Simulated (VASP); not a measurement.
Level of theory: PBE GGA, VASP's PBE PAW potentials (set 64) (plane waves; VASP).

VASP input:

File KPOINTS:
```
kpoints
0
G
12 12 12
0 0 0
```

**INCAR**
```
# general
SYSTEM   =  CoAl
PREC     =  Accurate
ENCUT    =  480
LREAL    =  .FALSE.   # projection in real space or not
LASPH    =  .TRUE.

# electronic loop
EDIFF    =  1E-7
NELM     =  100
ALGO     =  Normal
LMAXMIX  =  4

# smearing
ISMEAR   =  1
SIGMA    =  0.1

# functional
GGA      =  PE   # PBE

# ions
ISIF     =  2   # forces and stress, cell fixed

# output
LWAVE    =  .FALSE.
LCHARG   =  .FALSE.
```

### POSCAR
```
CoAl
1
    2.8498343050     0.0000000000    -0.0000000000
    0.0000000000     2.8498343050    -0.0000000000
    0.0000000000     0.0000000000     2.8498343050
Al Co
1 1
Direct
  0.5000000000   0.5000000000   0.5000000000
  0.0000000000   0.0000000000  -0.0263173195
```

POTCAR, in this order: Al Co (PBE.64 set). Program: vasp_std.

Output

File OSZICAR:
```
       N       E                     dE             d eps       ncg     rms          rms(c)
DAV:   1     0.351270925908E+02    0.35127E+02   -0.51517E+03  3944   0.119E+03
DAV:   2    -0.123732562442E+02   -0.47500E+02   -0.45098E+02  3936   0.188E+02
DAV:   3    -0.136088931486E+02   -0.12356E+01   -0.12242E+01  4692   0.395E+01
DAV:   4    -0.136314649234E+02   -0.22572E-01   -0.22563E-01  4788   0.477E+00
DAV:   5    -0.136321448410E+02   -0.67992E-03   -0.67989E-03  4676   0.824E-01    0.125E+01
DAV:   6    -0.163749042639E+02   -0.27428E+01   -0.71755E+01  4418   0.126E+02    0.175E+01
DAV:   7    -0.119864198907E+02    0.43885E+01   -0.31851E+01  4314   0.807E+01    0.181E+00
DAV:   8    -0.119815905771E+02    0.48293E-02   -0.22501E-01  4112   0.413E+00    0.118E+00
DAV:   9    -0.119677103674E+02    0.13880E-01   -0.44537E-02  4838   0.301E+00    0.301E-01
DAV:  10    -0.119672165543E+02    0.49381E-03   -0.14890E-03  5038   0.537E-01    0.131E-01
DAV:  11    -0.119672045027E+02    0.12052E-04   -0.41676E-05  4864   0.633E-02    0.302E-02
DAV:  12    -0.119671992732E+02    0.52295E-05   -0.25167E-05  4716   0.697E-02    0.629E-03
DAV:  13    -0.119671991353E+02    0.13784E-06   -0.64093E-07  4442   0.665E-03    0.149E-03
DAV:  14    -0.119671991461E+02   -0.10812E-07   -0.12792E-08  2138   0.150E-03
   1 F= -.11967199E+02 E0= -.11967158E+02  d E =-.122491E-03
```

File OUTCAR:
```
------------------------ aborting loop because EDIFF is reached ----------------------------------------
  FORCE on cell =-STRESS in cart. coord.  units (eV):
  Direction    XX          YY          ZZ          XY          YZ          ZX
  --------------------------------------------------------------------------------------
  Total        0.1181262      0.1181262      0.0726553      0.0000000     -0.0000000     -0.0000000
  in kB        8.1770732      8.1770732      5.0294351      0.0000000     -0.0000000     -0.0000000
  external PRESSURE =       7.1278605 kB  Pullay stress =       0.0000000 kB
  volume of cell :       23.15
      direct lattice vectors                 reciprocal lattice vectors
     2.849834305  0.000000000  0.000000000     0.350897594  0.000000000  0.000000000
     0.000000000  2.849834305  0.000000000     0.000000000  0.350897594  0.000000000
     0.000000000  0.000000000  2.849834305     0.000000000  0.000000000  0.350897594
 POSITION                                       TOTAL-FORCE (eV/Angst)
 -----------------------------------------------------------------------------------
      1.42492      1.42492      1.42492         0.000000      0.000000     -0.549425
      0.00000      0.00000      2.77483         0.000000     -0.000000      0.549425
 -----------------------------------------------------------------------------------
    total drift:                               -0.000000      0.000000     -0.000168
  FREE ENERGIE OF THE ION-ELECTRON SYSTEM (eV)
  ---------------------------------------------------
  free  energy   TOTEN  =       -11.9671991461 eV

  energy  without entropy=      -11.9670766553  energy(sigma->0) =      -11.96715832
```
(Selected blocks of OUTCAR.)

The compound is CoAl in the CsCl type structure. This cell was strained or had an atom moved on purpose. The run is not spin-polarised, so no magnetic state was tried.
